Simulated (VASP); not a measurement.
Computed with revTPSS meta-GGA, VASP's PBE PAW potentials (set 64) (plane waves; VASP 6.6.1).

VASP ran on this input.

**INCAR**
```
! general
SYSTEM  = MnSb
PREC    = Accurate
ENCUT   = 520
LREAL   = .FALSE.
LASPH   = .TRUE.

! electronic loop
EDIFF   = 1E-6
NELM    = 100
ALGO    = Normal
LMAXMIX = 4
LMIXTAU = .TRUE.

! smearing
ISMEAR  = 1
SIGMA   = 0.1

! functional
METAGGA = RTPSS

! spin
ISPIN   = 2
MAGMOM  = 3.3 3.3 -0.1 -0.1

! ions
IBRION  = 2
NSW     = 60
ISIF    = 3
EDIFFG  = -0.02

! output
LWAVE   = .FALSE.
LCHARG  = .FALSE.
LORBIT  = 10
```

KPOINTS:
```
Automatic mesh
0
Gamma
8 8 5
0 0 0
```

### POSCAR
```
MnSb
1.0
  2.0151467346  -3.4903366053   0.0000000000
  2.0151467346   3.4903366053   0.0000000000
  0.0000000000   0.0000000000   5.5284673978
Mn Sb
2 2
Direct
  0.0000000000   1.0000000000   0.5000000000
  0.0000000000   1.0000000000   0.0000000000
  0.3333330000   0.6666670000   0.2500000000
  0.6666670000   0.3333330000   0.7500000000
```

POTCAR, in this order: Mn_pv Sb (PBE.64 set). Program: vasp_std.

The run wrote:

OSZICAR:
```
       N       E                     dE             d eps       ncg     rms          rms(c)
DAV:   1     0.437949515600E+03    0.43795E+03   -0.22164E+04  3024   0.179E+03
DAV:   2     0.622948884404E+02   -0.37565E+03   -0.36428E+03  3256   0.505E+02
DAV:   3     0.383292033118E+02   -0.23966E+02   -0.23023E+02  3829   0.148E+02
DAV:   4     0.376539636556E+02   -0.67524E+00   -0.67065E+00  3615   0.250E+01
DAV:   5     0.376327999575E+02   -0.21164E-01   -0.21089E-01  4176   0.460E+00    0.109E+01
DAV:   6     0.361842915567E+01   -0.34014E+02   -0.11058E+02  3001   0.124E+02    0.116E+01
DAV:   7     0.405508609600E+01    0.43666E+00   -0.27311E+00  3319   0.197E+01    0.113E+01
DAV:   8     0.369211275081E+01   -0.36297E+00   -0.14782E+00  3030   0.136E+01    0.127E+01
DAV:   9     0.302234506770E+01   -0.66977E+00   -0.49923E-01  3039   0.744E+00    0.120E+01
DAV:  10     0.567668862020E+01    0.26543E+01   -0.10117E+01  3253   0.277E+01    0.296E+01
DAV:  11     0.726339343930E+01    0.15867E+01   -0.18895E+02  3248   0.115E+02    0.667E+01
DAV:  12     0.174436203749E+02    0.10180E+02   -0.13573E+02  3100   0.932E+01    0.230E+01
DAV:  13     0.146361082686E+02   -0.28075E+01   -0.13909E+01  3270   0.268E+01    0.741E+00
DAV:  14     0.137198657711E+02   -0.91624E+00   -0.18556E+00  3161   0.109E+01    0.182E+01
DAV:  15     0.134599800352E+02   -0.25989E+00   -0.83421E-01  3023   0.892E+00    0.245E+01
DAV:  16     0.139669986834E+02    0.50702E+00   -0.58221E-01  3008   0.828E+00    0.280E+01
DAV:  17     0.149294919665E+02    0.96249E+00   -0.14454E+00  3076   0.119E+01    0.218E+01
DAV:  18     0.148733900462E+02   -0.56102E-01   -0.15170E+00  3113   0.121E+01    0.112E+01
DAV:  19     0.148757399271E+02    0.23499E-02   -0.69991E-01  3368   0.752E+00    0.480E+00
DAV:  20     0.146675889022E+02   -0.20815E+00   -0.37172E-01  3598   0.481E+00    0.312E+00
DAV:  21     0.146533357148E+02   -0.14253E-01   -0.31328E-02  3135   0.147E+00    0.285E+00
DAV:  22     0.146313961376E+02   -0.21940E-01   -0.57086E-02  3543   0.206E+00    0.484E+00
DAV:  23     0.146372603207E+02    0.58642E-02   -0.16976E-02  3252   0.111E+00    0.392E+00
DAV:  24     0.146427101606E+02    0.54498E-02   -0.38723E-02  3416   0.165E+00    0.167E+00
DAV:  25     0.146404134425E+02   -0.22967E-02   -0.55976E-03  3223   0.692E-01    0.120E+00
DAV:  26     0.146397830144E+02   -0.63043E-03   -0.45489E-04  3525   0.191E-01    0.112E+00
DAV:  27     0.146402458161E+02    0.46280E-03   -0.23224E-03  3433   0.436E-01    0.562E-01
DAV:  28     0.146404237481E+02    0.17793E-03   -0.13607E-03  3440   0.261E-01    0.150E-01
DAV:  29     0.146404087456E+02   -0.15003E-04   -0.10742E-04  3336   0.831E-02    0.620E-02
DAV:  30     0.146404102676E+02    0.15220E-05   -0.14870E-05  3406   0.331E-02    0.308E-02
DAV:  31     0.146404095091E+02   -0.75849E-06   -0.10225E-05  3369   0.269E-02    0.159E-02
DAV:  32     0.146404080315E+02   -0.14776E-05   -0.96107E-07  1575   0.913E-03    0.117E-02
DAV:  33     0.146404078389E+02   -0.19260E-06   -0.46714E-07  1528   0.612E-03
   1 F= 0.14640408E+02 E0= 0.14640182E+02  d E =0.146404E+02  mag=     6.4100
```

**OUTCAR**
```
------------------------ aborting loop because EDIFF is reached ----------------------------------------
  FORCE on cell =-STRESS in cart. coord.  units (eV):
  Direction    XX          YY          ZZ          XY          YZ          ZX
  --------------------------------------------------------------------------------------
  Total        0.0112734      0.0112734      0.0131930      0.0000000      0.0000000      0.0000000
  in kB        0.2322505      0.2322505      0.2717971      0.0000000      0.0000000      0.0000000
  external PRESSURE =       0.2454327 kB  Pullay stress =       0.0000000 kB
  volume of cell :       77.77
      direct lattice vectors                 reciprocal lattice vectors
     2.015146735 -3.490336605  0.000000000     0.248120889 -0.143252659  0.000000000
     2.015146735  3.490336605  0.000000000     0.248120889  0.143252659  0.000000000
     0.000000000  0.000000000  5.528467398     0.000000000  0.000000000  0.180881957
 POSITION                                       TOTAL-FORCE (eV/Angst)
 -----------------------------------------------------------------------------------
      0.00000      0.00000      2.76423        -0.000000     -0.000000      0.000000
      0.00000      0.00000      0.00000        -0.000000     -0.000000      0.000000
      2.01515      1.16345      1.38212        -0.000000      0.000000      0.000000
      2.01515     -1.16345      4.14635         0.000000      0.000000     -0.000000
 -----------------------------------------------------------------------------------
    total drift:                                0.000000     -0.000000      0.000000
  FREE ENERGIE OF THE ION-ELECTRON SYSTEM (eV)
  ---------------------------------------------------
  free  energy   TOTEN  =        14.6404078389 eV

  energy  without entropy=       14.6397305011  energy(sigma->0) =       14.64018206

 total charge

# of ion       s       p       d       tot
------------------------------------------
    1        0.292   6.248   5.125  11.664
    2        0.292   6.248   5.125  11.664
    3        1.114   1.303   0.053   2.470
    4        1.114   1.303   0.053   2.470
--------------------------------------------------
tot          2.811  15.101  10.356  28.268

 magnetization (x)

# of ion       s       p       d       tot
------------------------------------------
    1        0.019   0.030   3.220   3.269
    2        0.019   0.030   3.220   3.269
    3       -0.000  -0.142   0.006  -0.136
    4       -0.000  -0.142   0.006  -0.136
--------------------------------------------------
tot          0.038  -0.225   6.453   6.266

 reached required accuracy - stopping structural energy minimisation
```
(Selected blocks of OUTCAR.)

The compound is MnSb in the NiAs type structure. It was relaxed first, which changed the volume by -9 %. The start is the result of an earlier pass.
